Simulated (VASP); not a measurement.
# Ba3Ir (P6/mmm) in VASP: single point with PBE

Aim: the single point of Ba3Ir with PBE.

Everything below comes from runs of VASP 6.6.1. Logs are shortened: lines on timing, memory, paths and dates and some standing lists are left out, and cuts for length are marked.

**1. The cell of the first run**

It takes space group P6/mmm (No. 191, hexagonal). The conventional cell has a = 5.874 Å, b = 5.874 Å, c = 6.163 Å, α = 90.00°, β = 90.00°, γ = 120.00°. Around Ba (site symmetry 6/mmm) lie 2 Ir at 3.08 Å. Around Ba (site symmetry -6m2) lie 3 Ba at 3.39 Å and 3 Ir at 3.39 Å. Ir (site symmetry 6/mmm) has 8 Ba at 3.08 to 3.39 Å as nearest neighbours.

The cell was built by a generator and needn't be a form met in nature.

**2. Single point, PBE (species swapped into the Li3N type (P6/mmm, No. 191))**

The input, INCAR:

```
SYSTEM = Ba3Ir
ALGO = Fast ; EDIFF = 1E-6
ENCUT = 520 ; GGA = PE
ISIF = 2 ; ISMEAR = 0
LASPH = .True. ; LCHARG = .False.
LREAL = .False. ; LWAVE = .False.
NBANDS = 28 ; NELM = 100
PREC = Accurate ; SIGMA = 0.1
```

The input, KPOINTS:

```
k-points
0
Gamma
  9 9 8
  0 0 0
```

The input, POSCAR:

```
Ba3Ir
1.0
    5.8736847676      0.0000000000      0.0000000000
   -2.9368423838      5.0867602225      0.0000000000
    0.0000000000      0.0000000000      6.1630042433
Ba Ir
3 1
Direct
    0.0000000000      0.0000000000      0.5000000000
    0.3333333333      0.6666666667      0.0000000000
    0.6666666667      0.3333333333      0.0000000000
    0.0000000000      0.0000000000      0.0000000000
```

Potentials or basis: VASP PAW PBE potentials, release 64 (Ba_sv, Ir).

Run with:

```bash
> cat potpaw_PBE.64/Ba_sv/POTCAR potpaw_PBE.64/Ir/POTCAR > POTCAR
> mpirun -np 1 vasp_std > vasp.out
```

OUTCAR:

```text
SYSTEM = Ba3Ir
   EDIFF = 1E-6
   ENCUT = 520
   GGA = PE
   ISIF = 2
   ISMEAR = 0
   LASPH = .True.
   LREAL = .False.
   NELM = 100
   PREC = Accurate

 ion  position               nearest neighbor table
   1  0.000  0.000  0.500-   4 3.08   4 3.08   2 4.58   2 4.58   3 4.58   3 4.58   2 4.58   2 4.58
                             3 4.58   3 4.58   3 4.58   3 4.58   2 4.58   2 4.58
   2  0.333  0.667  0.000-   3 3.39   4 3.39   3 3.39   4 3.39   4 3.39   3 3.39   1 4.58   1 4.58
                             1 4.58   1 4.58   1 4.58   1 4.58
   3  0.667  0.333  0.000-   2 3.39   4 3.39   2 3.39   4 3.39   4 3.39   2 3.39   1 4.58   1 4.58
                             1 4.58   1 4.58   1 4.58   1 4.58
   4  0.000  0.000  0.000-   1 3.08   1 3.08   3 3.39   2 3.39   2 3.39   3 3.39   3 3.39   2 3.39

  LATTYP: Found a hexagonal cell.
 ALAT       =     5.8736847676
 C/A-ratio  =     1.0492568953

  Lattice vectors:

 A1 = (   5.8736847676,   0.0000000000,   0.0000000000)
 A2 = (  -2.9368423838,   5.0867602225,   0.0000000000)
 A3 = (   0.0000000000,   0.0000000000,   6.1630042433)

Analysis of symmetry for initial positions (statically):
=====================================================================
 Subroutine PRICEL returns:
 Original cell was already a primitive cell.

 Routine SETGRP: Setting up the symmetry group for a
 hexagonal supercell.

 Subroutine GETGRP returns: Found 24 space group operations
 (whereof 24 operations were pure point group operations)
 out of a pool of 24 trial point group operations.

The static configuration has the point symmetry D_6h.

Analysis of symmetry for dynamics (positions and initial velocities):
=====================================================================
 Subroutine PRICEL returns:
 Original cell was already a primitive cell.

 Routine SETGRP: Setting up the symmetry group for a
 hexagonal supercell.

 Subroutine GETGRP returns: Found 24 space group operations
 (whereof 24 operations were pure point group operations)
 out of a pool of 24 trial point group operations.

The dynamic configuration has the point symmetry D_6h.

 Subroutine INISYM returns: Found 24 space group operations
 (whereof 24 operations are pure point group operations),
 and found     1 'primitive' translations

----------------------------------------------------------------------------------------

                                     Primitive cell

[... 95 lines left out ...]
   LREAL  =      F    real-space projection
   EDIFFG = 0.1E-04   stopping-criterion for IOM
   NSW    =      0    number of steps for IOM
   IBRION =     -1    ionic relax: 0-MD 1-quasi-New 2-CG
   NFREE  =      0    steps in history (QN), initial steepest desc. (CG)
   ISIF   =      2    stress and relaxation
   ISYM   =      2    0-nonsym 1-usesym 2-fastsym
   POTIM  = 0.5000    time-step for ionic-motion
   TEBEG  =    0.0;   TEEND  =   0.0 temperature during run
   PSTRESS=    0.0 pullay stress
   NELECT =      39.0000    total number of electrons
   NUPDOWN=      -1.0000    fix difference up-down
   EMIN   =  10.00;   EMAX   =-10.00  energy-range for DOS
   EFERMI =   0.00;   METHOD = LEGACY
   ISMEAR =     0;   SIGMA  =   0.10  broadening in eV -4-tet -1-fermi 0-gaus
   EFERMI_NEDOS =   21; number of points for ismear=-14 and -15
   IALGO  =     68    algorithm
   IMIX   =      4    mixing-type and parameters
     AMIX     =   0.40;   BMIX     =  1.00
     AMIX_MAG =   1.60;   BMIX_MAG =  1.00
  volume/ion in A,a.u.               =      46.03       310.66
  Fermi-wavevector in a.u.,A,eV,Ry     =   0.975847  1.844083 12.956511  0.952277
  Thomas-Fermi vector in A             =   2.106419
   LORBIT       =      0    0 simple, 1 ext, 2 COOP (PROOUT), +10 PAW based schemes
   GGA     = PE    functional components
   LHFCALC =     F    Hartree Fock is set to
   AEXX    =    0.0000 exact exchange contribution
   IVDW    =     0    specifies the selected vdW correction
   LEPSILON=     F    determine dielectric tensor
   LRPA    =     F    only Hartree local field effects (RPA)
 non-spin polarized calculation
 RMM-DIIS sequential band-by-band and
 Gauss-broadening in eV      SIGMA  =   0.10
  energy-cutoff  :      520.00
  volume of cell :      184.14
 maximum number of plane-waves:      4977
 NGX is ok and might be reduce to    48
   NGX = 21   NGY = 21   NGZ = 23

 number of electron      39.0000001 magnetization

 Free energy of the ion-electron system (eV)
  ---------------------------------------------------
  ext. energy  EPLUGINS =         0.00000000
  ---------------------------------------------------
  free energy    TOTEN  =       -14.25978852 eV

  energy without entropy =      -14.24020780  energy(sigma->0) =      -14.24999816

 E-fermi :   2.2774     XC(G=0):  -8.1085

 val. band max:        2.2578413889   @ k =   0.3333   0.2222   0.2500
 cond. band min:       2.2800258517   @ k =   0.4444  -0.0000   0.0000
 fundamental gap:      0.0221844629
 Fermi energy:         2.2774074140

 k-point     1 :       0.0000    0.0000    0.0000
  band No.  band energies     occupation
      1     -26.5440      2.00000
      2     -26.1033      2.00000
      3     -25.7541      2.00000
      4     -12.3542      2.00000
      5     -12.3542      2.00000
      6     -11.8005      2.00000
[... 733 lines left out ...]
     27       5.1490      0.00000
     28       5.1916      0.00000

 [... further k-points ...]

------------------------ aborting loop because EDIFF is reached ----------------------------------------

  FORCE on cell =-STRESS in cart. coord.  units (eV):
  Direction    XX          YY          ZZ          XY          YZ          ZX
  --------------------------------------------------------------------------------------
  -------------------------------------------------------------------------------------
  Total        0.7032250      0.7032250      0.7843491      0.0000000      0.0000000      0.0000000
  in kB        6.1187187      6.1187187      6.8245750      0.0000000      0.0000000      0.0000000
  external PRESSURE =       6.3540041 kB  Pullay stress =       0.0000000 kB

 VOLUME and BASIS-vectors are now :
 -----------------------------------------------------------------------------
  energy-cutoff  :      520.00
  volume of cell :      184.14
      direct lattice vectors                 reciprocal lattice vectors
     5.873684768  0.000000000  0.000000000     0.170250880  0.098294391  0.000000000
    -2.936842384  5.086760222  0.000000000     0.000000000  0.196588783  0.000000000
     0.000000000  0.000000000  6.163004243     0.000000000  0.000000000  0.162258529

 POSITION                                       TOTAL-FORCE (eV/Angst)
 -----------------------------------------------------------------------------------
      0.00000      0.00000      3.08150        -0.000000      0.000000      0.000000
     -0.00000      3.39117      0.00000        -0.000000      0.000000     -0.000000
      2.93684      1.69559      0.00000         0.000000     -0.000000      0.000000
      0.00000      0.00000      0.00000        -0.000000      0.000000      0.000000
 -----------------------------------------------------------------------------------
    total drift:                               -0.000000      0.000000      0.000000

  FREE ENERGIE OF THE ION-ELECTRON SYSTEM (eV)
  ---------------------------------------------------
  free  energy   TOTEN  =       -14.2597885164 eV

  energy  without entropy=      -14.2402078029  energy(sigma->0) =      -14.24999816
```

OSZICAR:

```text
N       E                     dE             d eps       ncg     rms          rms(c)
DAV:   1     0.323940267490E+03    0.32394E+03   -0.15917E+04  3360   0.116E+03
DAV:   2     0.107681687881E+02   -0.31317E+03   -0.29777E+03  4272   0.267E+02
DAV:   3    -0.145420572084E+02   -0.25310E+02   -0.24836E+02  4676   0.817E+01
[... 11 lines left out ...]
RMM:  15    -0.142597795501E+02   -0.13013E-04   -0.13817E-04  4684   0.242E-02    0.342E-03
RMM:  16    -0.142597844865E+02   -0.49364E-05   -0.49449E-05  4274   0.150E-02    0.199E-03
RMM:  17    -0.142597869398E+02   -0.24533E-05   -0.23141E-05  3959   0.107E-02    0.193E-03
RMM:  18    -0.142597880637E+02   -0.11238E-05   -0.10527E-05  3730   0.738E-03    0.678E-04
RMM:  19    -0.142597885164E+02   -0.45279E-06   -0.48890E-06  3426   0.506E-03
   1 F= -.14259789E+02 E0= -.14249998E+02  d E =-.195807E-01
```

stdout:

```text
POSCAR found type information on POSCAR BaIr
 POSCAR found :  2 types and       4 ions
 scaLAPACK will be used
 LDA part: xc-table for (Slater+PW92), standard interpolation
 POSCAR, INCAR and KPOINTS ok, starting setup
 FFT: planning ... GRIDC
 FFT: planning ... GRID_SOFT
 FFT: planning ... GRID
 WAVECAR not read
 entering main loop
WARNING in EDDRMM: call to ZHEGV failed, returncode =   8  4     16
WARNING in EDDRMM: call to ZHEGV failed, returncode =   6  3     13
WARNING in EDDRMM: call to ZHEGV failed, returncode =   6  3     22
WARNING in EDDRMM: call to ZHEGV failed, returncode =   6  3     17
```

Run time: 7.5 min. Hardware: 1 thread of Intel Xeon Platinum 8259CL at 2.50GHz (Skylake/Cascade Lake), shared host; peak memory 0.51 GiB.

What came out:

```
Free energy            : -14.2598 eV
Pressure               : 0.6 GPa
Band gap on the k mesh : none (metal or under the smearing width)
```

Levels at points of the mesh, in eV from the Fermi level:
```
           k point  band 15  band 16  band 17  band 18  band 19  band 20  band 21  band 22  band 23  band 24
(0.00, 0.00, 0.00)    -1.78    -1.78    -1.21    -1.11    -1.11     0.78     0.78     1.12     1.12     1.80
(0.00, 0.00, 0.50)    -1.42    -1.09    -1.09    -0.88    -0.66     0.25     0.25     0.26     0.26     1.49
```

Spin-orbit coupling is left out, which matters for the levels of Ba, Ir.
